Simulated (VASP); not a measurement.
All values below come from PBE GGA, VASP's PBE PAW potentials (set 64) (plane waves; VASP 6.6.1).

VASP ran on this input.

**INCAR**
```
# general
SYSTEM   =  CdSe(110) slab
PREC     =  Normal
ENCUT    =  400   # plane-wave cut-off (eV)
LREAL    =  F   # projection in real space or not
LASPH    =  T   # aspherical one-centre terms

# electronic loop
EDIFF    =  1E-6
NELM     =  100
NELMIN   =  4
ALGO     =  Normal
LMAXMIX  =  4

# smearing
ISMEAR   =  0
SIGMA    =  0.05   # width (eV)

# functional
GGA      =  PE

# output
LWAVE    =  F
LCHARG   =  F
LORBIT   =  11   # lm-projected
LVHAR    =  T

# other
LDIPOL   =  T
IDIPOL   =  3
DIPOL    =  0.5 0.5 0.5
```

### KPOINTS
```
Automatic mesh
0
Gamma
4 5 1
0 0 0
```

**POSCAR**
```
CdSe(110) slab
1
    6.2067102402     0.0000000000     0.0000000000
    0.0000000000     4.3888068729     0.0000000000
    0.0000000000     0.0000000000    32.9437652772
Cd Se
8 8
Direct
  0.9471651187   0.0000000000   0.7185998401
  0.5212657096   0.5000000000   0.6710299924
  0.0058934596   0.0000000000   0.6001770728
  0.5053311340   0.5000000000   0.5342387189
  0.0053311340   0.0000000000   0.4657612811
  0.5058934596   0.5000000000   0.3998229272
  0.0212657096   0.0000000000   0.3289700076
  0.4471651187   0.5000000000   0.2814001599
  0.2668387755   0.0000000000   0.6665224107
  0.7468490671   0.5000000000   0.7398783454
  0.2529387806   0.0000000000   0.5331768023
  0.7537179550   0.5000000000   0.6015849606
  0.2537179550   0.0000000000   0.3984150394
  0.7529387806   0.5000000000   0.4668231977
  0.2468490671   0.0000000000   0.2601216546
  0.7668387755   0.5000000000   0.3334775893
```

POTCAR, in this order: Cd Se (PBE.64 set). Program: vasp_std. Read from the step before: WAVECAR.

Output

### OSZICAR
```
       N       E                     dE             d eps       ncg     rms          rms(c)
DAV:   1    -0.430427053894E+02   -0.43043E+02   -0.27875E-05  1610   0.250E-02    0.692E-03
DAV:   2    -0.430427029812E+02    0.24082E-05   -0.70224E-06  1378   0.173E-02    0.378E-03
DAV:   3    -0.430427024864E+02    0.49476E-06   -0.16967E-06  1184   0.443E-03    0.251E-03
DAV:   4    -0.430427024483E+02    0.38070E-07   -0.47166E-07   954   0.225E-03
   1 F= -.43042702E+02 E0= -.43042702E+02  d E =-.877763E-15
```

File OUTCAR:
```
------------------------ aborting loop because EDIFF is reached ----------------------------------------
  FORCE on cell =-STRESS in cart. coord.  units (eV):
  Direction    XX          YY          ZZ          XY          YZ          ZX
  --------------------------------------------------------------------------------------
  Total       -1.9332941     -2.4312468     -1.9142229      0.0000000      0.0000000      0.0000000
  in kB       -3.4516546     -4.3406868     -3.4176054      0.0000000      0.0000000      0.0000000
  external PRESSURE =      -3.7366490 kB  Pullay stress =       0.0000000 kB
  volume of cell :      897.39
      direct lattice vectors                 reciprocal lattice vectors
     6.206710240  0.000000000  0.000000000     0.161115947  0.000000000  0.000000000
     0.000000000  4.388806873  0.000000000     0.000000000  0.227852359  0.000000000
     0.000000000  0.000000000 32.943765277     0.000000000  0.000000000  0.030354757
  FREE ENERGIE OF THE ION-ELECTRON SYSTEM (eV)
  ---------------------------------------------------
  free  energy   TOTEN  =       -43.0427024483 eV

  energy  without entropy=      -43.0427024483  energy(sigma->0) =      -43.04270245

 total charge

# of ion       s       p       d       tot
------------------------------------------
    1        0.478   0.263   9.540  10.281
    2        0.438   0.282   9.548  10.268
    3        0.435   0.278   9.550  10.262
    4        0.435   0.276   9.550  10.261
    5        0.435   0.276   9.550  10.261
    6        0.435   0.278   9.550  10.262
    7        0.438   0.282   9.548  10.268
    8        0.478   0.263   9.540  10.281
    9        1.447   2.364   0.019   3.829
   10        1.462   2.320   0.018   3.800
   11        1.446   2.362   0.018   3.826
   12        1.447   2.360   0.018   3.825
   13        1.447   2.360   0.018   3.825
   14        1.446   2.362   0.018   3.826
   15        1.462   2.320   0.018   3.800
   16        1.447   2.364   0.019   3.829
--------------------------------------------------
tot         15.176  21.009  76.522 112.706
```
(Selected blocks of OUTCAR.)

This is a single-point run: atoms and cell were held fixed, and the electronic loop converged. The geometry shouldn't be taken as fully relaxed.

The cell is a thin slab with vacuum, built from CdSe (zinc blende, whereas wurtzite is the usual form): (110) face.
